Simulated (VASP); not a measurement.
# GaAs: what each functional gives, and what it costs, part 3 of 8

Which functional reproduces the measured band gap of GaAs, and what does it cost? LASPH is on for some levels and off for others; the table marks which. The start is a cell from a database of measured crystal structures.

VASP 6.6.1, plane waves and PAW; the level of theory is named at each step.

Still holding for the runs below: Spin-orbit coupling is off here; it would split degenerate levels, and it lifts a valence top of As p states by about 0.1 eV.

So far, least gap on mesh and path (eV): step 2 (bands, level LDA, k 4×4×4) 0.319; step 3 (bands, level PBE, k 4×4×4) 0.505; step 4 (bands, level r2SCAN, k 4×4×4) 0.991.

## (5) Bands with TB-mBJ, k 4×4×4

This step: TB-mBJ; plane waves and PAW (Ga_d, As) (VASP 6.6.1).

TB-mBJ is a local potential fitted to gaps: it costs far less than a hybrid but gives no energy.

INCAR

```
SYSTEM = GaAs
PREC = Accurate
ENCUT = 400
EDIFF = 1E-06
NELM = 150
ISMEAR = 0
SIGMA = 0.02
LREAL = .FALSE.
ALGO = Normal
METAGGA = MBJ
LASPH = .TRUE.
NBANDS = 21
LORBIT = 11
LWAVE = .FALSE.
LCHARG = .FALSE.
KPAR = 4
```

POSCAR

```
GaAs
1.0
    0.0000000000      2.8268500000      2.8268500000
    2.8268500000      0.0000000000      2.8268500000
    2.8268500000      2.8268500000      0.0000000000
Ga As
1 1
Direct
    0.0000000000      0.0000000000      0.0000000000
    0.2500000000      0.2500000000      0.2500000000
```

KPOINTS

```
Automatic mesh
0
Gamma
4 4 4
0 0 0
```

KPOINTS_OPT

```
Line mode
16
Line-mode
Reciprocal
  0.00000000   0.00000000   0.00000000 GAMMA
  0.50000000   0.00000000   0.50000000 X

  0.50000000   0.00000000   0.50000000 X
  0.50000000   0.25000000   0.75000000 W

  0.50000000   0.25000000   0.75000000 W
  0.37500000   0.37500000   0.75000000 K

  0.37500000   0.37500000   0.75000000 K
  0.00000000   0.00000000   0.00000000 GAMMA

  0.00000000   0.00000000   0.00000000 GAMMA
  0.50000000   0.50000000   0.50000000 L

  0.50000000   0.50000000   0.50000000 L
  0.62500000   0.25000000   0.62500000 U

  0.62500000   0.25000000   0.62500000 U
  0.50000000   0.25000000   0.75000000 W

  0.50000000   0.25000000   0.75000000 W
  0.50000000   0.50000000   0.50000000 L

  0.50000000   0.50000000   0.50000000 L
  0.37500000   0.37500000   0.75000000 K

  0.62500000   0.25000000   0.62500000 U
  0.50000000   0.00000000   0.50000000 X
```

PAW data sets: Ga_d and As (PBE family, release 64).

On the command line:

```sh
mpirun -np 4 vasp_std
```

Numbers of over 12 decimals in the logs are rounded to 6 here.

The program printed:

```text
[... set-up lines as in an earlier step ...]
 entering main loop
       N       E                     dE             d eps       ncg     rms          rms(c)
DAV:   1     0.326910144564E+03    0.32691E+03   -0.70080E+03   356   0.997E+02
DAV:   2     0.229050422924E+03   -0.97860E+02   -0.89589E+02   361   0.274E+02
DAV:   3     0.218949188851E+03   -0.10101E+02   -0.10017E+02   389   0.626E+01
DAV:   4     0.218760981670E+03   -0.18821E+00   -0.18814E+00   406   0.927E+00
[...]
DAV:  26     0.220712233052E+03   -0.10370E-04   -0.36269E-09   203   0.407E-04    0.148E-04
DAV:  27     0.220712218041E+03   -0.15011E-04   -0.10872E-09   198   0.219E-04    0.776E-05
DAV:  28     0.220712217783E+03   -0.25749E-06   -0.41113E-10   198   0.139E-04
   1 F= 0.22071222E+03 E0= 0.22071222E+03  d E =-.224286E-17
 Start KPOINTS_OPT (optional k-point list driver)
k-point batch [1-8\160]
       N       E                     dE             ncg
DAV:   1     0.168600872675E+02   -0.75414E+03      351
DAV:   2    -0.776720453766E+03   -0.79358E+03      371
DAV:   3    -0.856962844336E+03   -0.80242E+02      356
DAV:   4    -0.858416216577E+03   -0.14534E+01      406
DAV:   5    -0.858432057327E+03   -0.15841E-01      389
DAV:   6    -0.858432545551E+03   -0.48822E-03      465
DAV:   7    -0.858432557396E+03   -0.11845E-04      391
DAV:   8    -0.858432557640E+03   -0.24413E-06      318
[...]
k-point batch [153-160\160]
       N       E                     dE             ncg
DAV:   1    -0.102300995169E+03   -0.47835E+04      372
DAV:   2    -0.889357357234E+03   -0.78706E+03      359
DAV:   3    -0.963719621241E+03   -0.74362E+02      399
DAV:   4    -0.965042326721E+03   -0.13227E+01      416
DAV:   5    -0.965056224575E+03   -0.13898E-01      420
DAV:   6    -0.965056790333E+03   -0.56576E-03      512
DAV:   7    -0.965056795330E+03   -0.49971E-05      402
DAV:   8    -0.965056795631E+03   -0.30160E-06      310
```

It took 61 s on 4 MPI ranks of AMD EPYC 7R43, shared host; peak memory 0.51 GiB.

Parts of OUTCAR (step 5):

```text
  Total      -86.9542939    -86.9542939    -86.9542939     -0.0000000      0.0000000      0.0000000
  in kB    -3083.6375572  -3083.6375572  -3083.6375572     -0.0000000      0.0000000      0.0000000
  external PRESSURE =   -3083.6375572 kB  Pullay stress =       0.0000000 kB

 POSITION                                       TOTAL-FORCE (eV/Angst)
 -----------------------------------------------------------------------------------
      0.00000      0.00000      0.00000        -0.000000      0.000000      0.000000
      1.41342      1.41342      1.41342         0.000000     -0.000000     -0.000000
 -----------------------------------------------------------------------------------
    total drift:                                0.000164      0.000164      0.000164

  FREE ENERGIE OF THE ION-ELECTRON SYSTEM (eV)
  ---------------------------------------------------
  free  energy   TOTEN  =       220.7122177830 eV

  energy  without entropy=      220.7122177830  energy(sigma->0) =      220.71221778

[... 2 parts as in an earlier step ...]

[... 1 further part left out ...]
[key lines of the parts left out:]
E-fermi :   4.1180
```

This functional is a potential without an energy, so its energies, forces and stress mean nothing and are not read.

Electronic bands along the path, in eV, zero at the valence-band top; v1 is the highest filled band, c1 the lowest empty one:

| point | v3 | v2 | v1 | c1 | c2 | c3 | c4 |
| --- | --- | --- | --- | --- | --- | --- | --- |
| Γ | 0.00 | 0.00 | 0.00 | 1.65 | 4.21 | 4.21 | 4.21 |
| 0.47 of the way | -3.43 | -1.45 | -1.45 | 2.71 | 4.05 | 6.76 | 6.76 |
| X | -6.42 | -2.53 | -2.53 | 2.17 | 2.32 | 10.96 | 10.96 |
| 0.53 of the way | -6.32 | -2.98 | -2.87 | 3.32 | 3.48 | 8.57 | 8.73 |
| W | -6.23 | -3.30 | -3.10 | 5.18 | 5.20 | 6.12 | 6.57 |
| 0.47 of the way | -6.22 | -3.49 | -2.64 | 3.67 | 5.26 | 7.13 | 7.53 |
| K | -6.23 | -3.60 | -2.13 | 2.64 | 5.19 | 8.57 | 8.67 |
| 0.47 of the way | -4.43 | -2.43 | -0.73 | 3.44 | 5.44 | 5.46 | 6.25 |
| Γ | 0.00 | 0.00 | 0.00 | 1.65 | 4.21 | 4.21 | 4.21 |
| 0.47 of the way | -3.51 | -0.57 | -0.57 | 2.33 | 5.01 | 5.01 | 6.34 |
| L | -6.25 | -1.07 | -1.07 | 1.84 | 5.09 | 5.09 | 8.70 |
| 0.53 of the way | -6.11 | -2.88 | -1.57 | 3.07 | 5.38 | 6.44 | 8.04 |
| U | -6.23 | -3.60 | -2.13 | 2.64 | 5.19 | 8.57 | 8.67 |
| 0.47 of the way | -6.22 | -3.51 | -2.54 | 3.45 | 5.25 | 7.33 | 7.72 |
| W | -6.23 | -3.30 | -3.10 | 5.18 | 5.20 | 6.12 | 6.57 |
| 0.47 of the way | -6.09 | -3.08 | -1.89 | 3.78 | 4.75 | 6.94 | 8.29 |
| L | -6.25 | -1.07 | -1.07 | 1.84 | 5.09 | 5.09 | 8.70 |
| 0.53 of the way | -6.11 | -2.88 | -1.57 | 3.07 | 5.38 | 6.44 | 8.04 |
| K | -6.23 | -3.60 | -2.13 | 2.64 | 5.19 | 8.57 | 8.67 |
| jump to U | -6.23 | -3.60 | -2.13 | 2.64 | 5.19 | 8.57 | 8.67 |
| 0.47 of the way | -6.36 | -3.04 | -2.41 | 2.35 | 3.30 | 9.86 | 9.93 |
| X | -6.42 | -2.53 | -2.53 | 2.17 | 2.32 | 10.96 | 10.96 |

Of the projections kept (Ga, As), the largest for each band there; the rest of the weight can lie on other orbitals:

| point | v3 | v2 | v1 | c1 | c2 | c3 | c4 |
| --- | --- | --- | --- | --- | --- | --- | --- |
| Γ | As 0.76 | As 0.76 | As 0.76 | Ga 0.52 | Ga 0.75 | Ga 0.75 | Ga 0.75 |
| X | Ga 0.70 | As 0.66 | As 0.66 | Ga 0.60 | Ga 0.62 | Ga 0.54 | Ga 0.54 |
| W | Ga 0.71 | As 0.67 | As 0.62 | As 0.56 | As 0.71 | Ga 0.67 | Ga 0.69 |
| K | Ga 0.69 | As 0.65 | As 0.67 | Ga 0.61 | As 0.55 | Ga 0.51 | Ga 0.51 |
| Γ | As 0.76 | As 0.76 | As 0.76 | Ga 0.52 | Ga 0.75 | Ga 0.75 | Ga 0.75 |
| L | Ga 0.58 | As 0.70 | As 0.70 | Ga 0.61 | Ga 0.64 | Ga 0.64 | As 0.59 |

The electronic bands as a text plot (rows in eV, shown from -6.4 to 7.6 only):

```
    7.4 |    +         +  +                  +  +  +        +
    6.8 |            ++   +++         +          ++ ++
    6.2 |   +         +  + +++++            ++    ++  +    ++
    5.6 |                    +       +     +  +        +  ++ +
    5.0 | ++         ++++     + +   +++++++++  ++++++ +++++
    4.4 |+                     ++++++            + +++        +
    3.8 | +++++     +  +                             +
    3.3 |  +   +   +      ++++++            ++  +     +    +   +
    2.7 | + ++  + ++    ++      +   ++     +  ++       +  + +++
    2.1 |+    +++++              + +  +++++             ++     ++
    1.5 |                         +
    0.9 |
    0.3 |
   -0.3 |**                   ********
   -0.8 |  *                **     *  *****             *
   -1.4 | * **             *  ***          **        *** ***
   -2.0 |  *  **        ***         *      * ***    * *   * ***
   -2.6 |   *   ****   *     * *            *   *  * *     *   **
   -3.2 |           ***    ** *      *       *   ****       * **
   -3.8 |    *         ****           *       ***            *
   -4.4 |     *              *
   -5.0 |                              *
   -5.5 |      *           **           *
   -6.1 |       ***********              ************************
         Γ       X    W  K        Γ      L     U  W     L   K|U X
```

The gap is 1.65 eV, direct at Γ. Against LDA that is +1.33 eV; this run took 1.7 times the core time. The direct gap lies +0.23 eV from the measured 1.41 eV.

## (6) Bands with LAK, k 4×4×4

This step: LAK; plane waves and PAW (Ga_d, As) (VASP 6.6.1).

LAK is a meta-GGA built to open gaps without exact exchange.

Edit INCAR of step 5 so:

```diff
@@ -4,3 +4,3 @@
 EDIFF = 1E-06
-NELM = 150
+NELM = 100
 ISMEAR = 0
@@ -9,3 +9,3 @@
 ALGO = Normal
-METAGGA = MBJ
+METAGGA = LAK
 LASPH = .TRUE.
```

POSCAR is that of step 5.

KPOINTS is that of step 5.

KPOINTS_OPT is that of step 5.

On the command line:

```sh
mpirun -np 4 vasp_std
```

The program printed:

```text
[... set-up lines as in an earlier step ...]
 entering main loop
       N       E                     dE             d eps       ncg     rms          rms(c)
DAV:   1     0.132045943882E+03    0.13205E+03   -0.71468E+03   356   0.102E+03
DAV:   2     0.322651381245E+02   -0.99781E+02   -0.91577E+02   372   0.280E+02
DAV:   3     0.220290265962E+02   -0.10236E+02   -0.10155E+02   389   0.638E+01
DAV:   4     0.218454625516E+02   -0.18356E+00   -0.18350E+00   406   0.916E+00
[...]
DAV:  15     0.258205758905E+02   -0.20859E-05   -0.19872E-07   253   0.331E-03    0.334E-04
DAV:  16     0.258205776333E+02    0.17428E-05   -0.22161E-08   218   0.144E-03    0.232E-04
DAV:  17     0.258205782410E+02    0.60776E-06   -0.66784E-09   203   0.749E-04
   1 F= 0.25820578E+02 E0= 0.25820578E+02  d E =-.926596E-39
 Start KPOINTS_OPT (optional k-point list driver)
k-point batch [1-8\160]
       N       E                     dE             ncg
DAV:   1     0.869622514853E+01   -0.76231E+03      351
DAV:   2    -0.811401539370E+03   -0.82010E+03      366
DAV:   3    -0.894853836807E+03   -0.83452E+02      356
DAV:   4    -0.896380468061E+03   -0.15266E+01      416
DAV:   5    -0.896395909812E+03   -0.15442E-01      397
DAV:   6    -0.896396329941E+03   -0.42013E-03      423
DAV:   7    -0.896396342434E+03   -0.12493E-04      341
DAV:   8    -0.896396342979E+03   -0.54479E-06      316
[...]
k-point batch [153-160\160]
       N       E                     dE             ncg
DAV:   1    -0.125620903768E+03   -0.48068E+04      377
DAV:   2    -0.930909683485E+03   -0.80529E+03      351
DAV:   3    -0.100955883434E+04   -0.78649E+02      407
DAV:   4    -0.101099878603E+04   -0.14400E+01      416
DAV:   5    -0.101101315628E+04   -0.14370E-01      392
DAV:   6    -0.101101365884E+04   -0.50256E-03      496
DAV:   7    -0.101101366889E+04   -0.10051E-04      377
DAV:   8    -0.101101366905E+04   -0.16197E-06      336
```

It took 2.7 min on 4 MPI ranks; peak memory 0.49 GiB.

Parts of OUTCAR (step 6):

```text
  Total        1.2516908      1.2516908      1.2516908     -0.0000000      0.0000000     -0.0000000
  in kB       44.3883858     44.3883858     44.3883858     -0.0000000      0.0000000     -0.0000000
  external PRESSURE =      44.3883858 kB  Pullay stress =       0.0000000 kB

 POSITION                                       TOTAL-FORCE (eV/Angst)
 -----------------------------------------------------------------------------------
      0.00000      0.00000      0.00000        -0.000000     -0.000000     -0.000000
      1.41342      1.41342      1.41342         0.000000      0.000000      0.000000
 -----------------------------------------------------------------------------------
    total drift:                                0.000028      0.000028      0.000028

  FREE ENERGIE OF THE ION-ELECTRON SYSTEM (eV)
  ---------------------------------------------------
  free  energy   TOTEN  =        25.8205782410 eV

  energy  without entropy=       25.8205782410  energy(sigma->0) =       25.82057824

[... 2 parts as in an earlier step ...]

[... 1 further part left out ...]
[key lines of the parts left out:]
E-fermi :   4.1350
```

At this level the cell is under a pressure of 4.4 GPa, so at these settings it is away from equilibrium.

Electronic bands along the path, in eV, zero at the valence-band top; v1 is the highest filled band, c1 the lowest empty one:

| point | v3 | v2 | v1 | c1 | c2 | c3 | c4 |
| --- | --- | --- | --- | --- | --- | --- | --- |
| Γ | 0.00 | 0.00 | 0.00 | 1.49 | 4.20 | 4.20 | 4.20 |
| 0.47 of the way | -3.71 | -1.59 | -1.59 | 2.60 | 4.04 | 6.94 | 6.94 |
| X | -6.93 | -2.75 | -2.75 | 2.02 | 2.20 | 11.21 | 11.21 |
| 0.53 of the way | -6.83 | -3.23 | -3.12 | 3.25 | 3.45 | 8.77 | 8.93 |
| W | -6.74 | -3.58 | -3.37 | 5.26 | 5.32 | 6.18 | 6.59 |
| 0.47 of the way | -6.73 | -3.78 | -2.87 | 3.64 | 5.34 | 7.26 | 7.64 |
| K | -6.74 | -3.90 | -2.32 | 2.53 | 5.26 | 8.81 | 8.82 |
| 0.47 of the way | -4.78 | -2.65 | -0.81 | 3.42 | 5.51 | 5.53 | 6.32 |
| Γ | 0.00 | 0.00 | 0.00 | 1.49 | 4.20 | 4.20 | 4.20 |
| 0.47 of the way | -3.80 | -0.64 | -0.64 | 2.22 | 5.06 | 5.06 | 6.43 |
| L | -6.73 | -1.18 | -1.18 | 1.70 | 5.17 | 5.17 | 8.58 |
| 0.53 of the way | -6.59 | -3.14 | -1.72 | 3.01 | 5.45 | 6.60 | 8.18 |
| U | -6.74 | -3.90 | -2.32 | 2.53 | 5.26 | 8.81 | 8.82 |
| 0.47 of the way | -6.73 | -3.81 | -2.77 | 3.41 | 5.33 | 7.48 | 7.84 |
| W | -6.74 | -3.58 | -3.37 | 5.26 | 5.32 | 6.18 | 6.59 |
| 0.47 of the way | -6.57 | -3.35 | -2.07 | 3.79 | 4.75 | 7.13 | 8.46 |
| L | -6.73 | -1.18 | -1.18 | 1.70 | 5.17 | 5.17 | 8.58 |
| 0.53 of the way | -6.59 | -3.14 | -1.72 | 3.01 | 5.45 | 6.60 | 8.18 |
| K | -6.74 | -3.90 | -2.32 | 2.53 | 5.26 | 8.81 | 8.82 |
| jump to U | -6.74 | -3.90 | -2.32 | 2.53 | 5.26 | 8.81 | 8.82 |
| 0.47 of the way | -6.88 | -3.30 | -2.62 | 2.23 | 3.24 | 10.06 | 10.22 |
| X | -6.93 | -2.75 | -2.75 | 2.02 | 2.20 | 11.21 | 11.21 |

Of the projections kept (Ga, As), the largest for each band there; the rest of the weight can lie on other orbitals:

| point | v3 | v2 | v1 | c1 | c2 | c3 | c4 |
| --- | --- | --- | --- | --- | --- | --- | --- |
| Γ | As 0.73 | As 0.73 | As 0.73 | Ga 0.54 | Ga 0.77 | Ga 0.77 | Ga 0.77 |
| X | Ga 0.72 | As 0.62 | As 0.62 | Ga 0.63 | Ga 0.62 | Ga 0.57 | Ga 0.57 |
| W | Ga 0.74 | As 0.63 | As 0.58 | As 0.70 | As 0.56 | Ga 0.71 | Ga 0.72 |
| K | Ga 0.72 | As 0.61 | As 0.63 | Ga 0.62 | As 0.53 | Ga 0.55 | Ga 0.55 |
| Γ | As 0.73 | As 0.73 | As 0.73 | Ga 0.54 | Ga 0.77 | Ga 0.77 | Ga 0.77 |
| L | Ga 0.60 | As 0.66 | As 0.66 | Ga 0.62 | Ga 0.66 | Ga 0.66 | As 0.55 |

The electronic bands as a text plot (rows in eV, shown from -6.9 to 7.5 only):

```
    7.2 |            + +   +          +      +   + ++
    6.6 |   +        ++   ++++                   +++ +     +
    6.0 |                +  + ++     +      +++   +   +   + +
    5.4 |  +          +++    +        +++++++  +++++   +++ + +
    4.8 | +          ++       +++   ++     +       +++++ ++
    4.2 |+  +       +           ++++             +  +         +
    3.6 | ++ ++     +  +    ++                       +
    3.0 | +++  +   +    ++++  ++            ++  +     +   +++  +
    2.4 |    ++ +++             +   +++    +  ++       + +   ++++
    1.8 |+     +++               +++   ++++             +       +
    1.2 |
    0.6 |
    0.0 |*                     ******
   -0.6 | **                 ** *  * **
   -1.2 | * *              **  *       *****           ****
   -1.8 |  * **           *   * *   *      ***       *** * **
   -2.4 |      **       **   *                ***   * *   *  ***
   -3.0 |   *    **** **       *     *      *    * * *     *   **
   -3.6 |           *****  ** *              ********       * *
   -4.2 |    *           **           *                      *
   -4.8 |     *              *
   -5.4 |                   *          *
   -6.0 |      *           *            *
   -6.6 |       ***********              ************************
         Γ       X    W  K        Γ      L     U  W     L   K|U X
```

The gap is 1.49 eV, direct at Γ. Against LDA that is +1.18 eV; this run took 4.5 times the core time. The direct gap lies +0.08 eV from the measured 1.41 eV.

[end of part 3 of 8]

[Lines on the potential files, build, host, timing and source positions are cut from VASP's logs without a mark.]

[Logs are printed without paths, hosts, clocks, repeated set-up lines and the standing remarks that a program may print on its own settings, such as how far it seeks lower states.]

[Hosts, paths, dates, database ids (printed as entryN), source tags and the programs' standing remarks are cut or masked in the printed files.]

[A measured line is paired with the nearest computed mode of its activity, which favours agreement.]

[In band tables of VASP the shares of atoms and orbitals are scaled to a sum of 1 inside the atoms' spheres.]
